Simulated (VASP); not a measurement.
Computed with PBEsol GGA, VASP's PBE PAW potentials (set 64) (plane waves; VASP).

A VASP calculation is set up with these files.

POSCAR:
```
Te
1
    2.0421601352    -3.5371246544    -0.0000000000
    2.0421601352     3.5371246544     0.0000000000
    0.0000000000    -0.0000000000     5.9899053499
Te
3
Direct
  1.0000000000   0.2988692397   0.6666670000
  0.7011307604   0.7011307604   0.0000000000
  0.2988692397   1.0000000000   0.3333330000
```

**KPOINTS**
```
Automatic mesh
0
Gamma
9 9 5
0 0 0
```

**INCAR**
```
SYSTEM = Te
PREC = Accurate
ENCUT = 500
EDIFF = 1E-6
NELM = 100
ALGO = Normal
LREAL = .FALSE.
LASPH = .TRUE.
ISMEAR = 1
SIGMA = 0.1
GGA = PS
LMAXMIX = 4
LWAVE = .FALSE.
LCHARG = .FALSE.
IBRION = 2
ISIF = 3
NSW = 40
EDIFFG = -0.02
PSTRESS = 50
```

POTCAR, in this order: Te (PBE.64 set). Program: vasp_std.

The run wrote:

OSZICAR:
```
       N       E                     dE             d eps       ncg     rms          rms(c)
DAV:   1     0.764379457041E+02    0.76438E+02   -0.66622E+03  1300   0.110E+03
DAV:   2    -0.537483905065E+01   -0.81813E+02   -0.78517E+02  1748   0.157E+02
DAV:   3    -0.103800859844E+02   -0.50052E+01   -0.49346E+01  1655   0.443E+01
DAV:   4    -0.104607557701E+02   -0.80670E-01   -0.80595E-01  1546   0.680E+00
DAV:   5    -0.104621681819E+02   -0.14124E-02   -0.14124E-02  1535   0.882E-01    0.159E+01
DAV:   6    -0.104520633785E+02    0.10105E-01   -0.73578E-03  1455   0.590E-01    0.979E+00
DAV:   7    -0.104483855361E+02    0.36778E-02   -0.13774E-02  1405   0.805E-01    0.177E-01
DAV:   8    -0.104482274142E+02    0.15812E-03   -0.19758E-03  1365   0.293E-01    0.837E-02
DAV:   9    -0.104482329303E+02   -0.55161E-05   -0.59404E-05  1691   0.575E-02    0.615E-02
DAV:  10    -0.104482334443E+02   -0.51399E-06   -0.55792E-06  1350   0.178E-02
   1 F= -.77477001E+01 E0= -.77479944E+01  d E =-.774770E+01
       N       E                     dE             d eps       ncg     rms          rms(c)
DAV:   1    -0.104535735618E+02   -0.53406E-02   -0.14593E-02  1320   0.680E-01    0.763E-02
DAV:   2    -0.104534906330E+02    0.82929E-04   -0.54375E-04  1425   0.149E-01    0.611E-02
DAV:   3    -0.104534444843E+02    0.46149E-04   -0.40195E-05  1480   0.378E-02    0.205E-02
DAV:   4    -0.104534250988E+02    0.19386E-04   -0.36291E-05  1350   0.312E-02    0.313E-02
DAV:   5    -0.104534249086E+02    0.19015E-06   -0.14550E-06   832   0.856E-03
   2 F= -.77481552E+01 E0= -.77484437E+01  d E =-.455038E-03
       N       E                     dE             d eps       ncg     rms          rms(c)
DAV:   1    -0.104603251761E+02   -0.69001E-02   -0.26422E-02  1310   0.912E-01    0.107E-01
DAV:   2    -0.104601745650E+02    0.15061E-03   -0.95283E-04  1425   0.198E-01    0.790E-02
DAV:   3    -0.104600909850E+02    0.83580E-04   -0.75064E-05  1475   0.513E-02    0.262E-02
DAV:   4    -0.104600585735E+02    0.32412E-04   -0.62623E-05  1370   0.410E-02    0.430E-02
DAV:   5    -0.104600584532E+02    0.12032E-06   -0.28409E-06  1274   0.113E-02
   3 F= -.77483957E+01 E0= -.77486769E+01  d E =-.695560E-03
       N       E                     dE             d eps       ncg     rms          rms(c)
DAV:   1    -0.104568134997E+02    0.32451E-02   -0.65699E-03  1300   0.466E-01    0.930E-02
DAV:   2    -0.104567926970E+02    0.20803E-04   -0.23288E-04  1425   0.977E-02    0.329E-02
DAV:   3    -0.104567785793E+02    0.14118E-04   -0.11168E-05  1565   0.214E-02    0.152E-02
DAV:   4    -0.104567722016E+02    0.63777E-05   -0.13942E-05  1335   0.197E-02    0.204E-02
DAV:   5    -0.104567721482E+02    0.53301E-07   -0.52255E-07   685   0.531E-03
   4 F= -.77486347E+01 E0= -.77489171E+01  d E =-.239027E-03
       N       E                     dE             d eps       ncg     rms          rms(c)
DAV:   1    -0.104531208091E+02    0.36514E-02   -0.75872E-03  1305   0.501E-01    0.108E-01
DAV:   2    -0.104530971300E+02    0.23679E-04   -0.26640E-04  1425   0.104E-01    0.326E-02
DAV:   3    -0.104530803214E+02    0.16809E-04   -0.13703E-05  1540   0.234E-02    0.166E-02
DAV:   4    -0.104530735107E+02    0.68107E-05   -0.14896E-05  1345   0.204E-02    0.226E-02
DAV:   5    -0.104530734383E+02    0.72471E-07   -0.56431E-07   670   0.553E-03
   5 F= -.77487242E+01 E0= -.77490080E+01  d E =-.328454E-03
```

OUTCAR:
```
------------------------ aborting loop because EDIFF is reached ----------------------------------------
  FORCE on cell =-STRESS in cart. coord.  units (eV):
  Direction    XX          YY          ZZ          XY          YZ          ZX
  --------------------------------------------------------------------------------------
  Total        2.6963592      2.6963583      2.7458491      0.0000000      0.0000000      0.0000000
  in kB       49.8522741     49.8522563     50.7672788      0.0000000      0.0000000      0.0000000
  external PRESSURE =       0.1572697 kB  Pullay stress =      50.0000000 kB
  volume of cell :       86.66
      direct lattice vectors                 reciprocal lattice vectors
     2.049407958 -3.549678074 -0.000000000     0.243972899 -0.140857844  0.000000000
     2.049407958  3.549678074  0.000000000     0.243972899  0.140857844  0.000000000
    -0.000000000  0.000000000  5.956017681    -0.000000000 -0.000000000  0.167897420
 POSITION                                       TOTAL-FORCE (eV/Angst)
 -----------------------------------------------------------------------------------
      2.66588     -2.48192      3.97068         0.007790      0.013493      0.000000
      2.86587      0.00000      0.00000        -0.015580     -0.000000     -0.000000
      2.66588      2.48192      1.98534         0.007790     -0.013493     -0.000000
 -----------------------------------------------------------------------------------
    total drift:                               -0.000204     -0.000394      0.000017
  FREE ENERGIE OF THE ION-ELECTRON SYSTEM (eV)
  ---------------------------------------------------
  free  energy   TOTEN  =       -10.4530734383 eV

  energy  without entropy=      -10.4539248476  energy(sigma->0) =      -10.45335724
  enthalpy is  TOTEN    =        -7.7487241582 eV   P V=        2.7043492801

 reached required accuracy - stopping structural energy minimisation
```
(Selected blocks of OUTCAR.)

CONTCAR:
```
Te
   1.00000000000000
     2.0494079580276137   -3.5496780738784657   -0.0000000000000000
     2.0494079580276137    3.5496780738784657    0.0000000000000000
    -0.0000000000000000    0.0000000000000000    5.9560176809876753
  Te
     3
Direct
     0.9999999999864299    0.3008043071992863    0.6666669999999968
     0.6991956929142785    0.6991956929142785    0.0000000000000000
     0.3008043071992863    0.9999999999864299    0.3333330000000032
```

The compound is Te in the trig structure. This run relaxes it under an external pressure of 5 GPa. Symmetry was kept, so distortions that lower it aren't found.
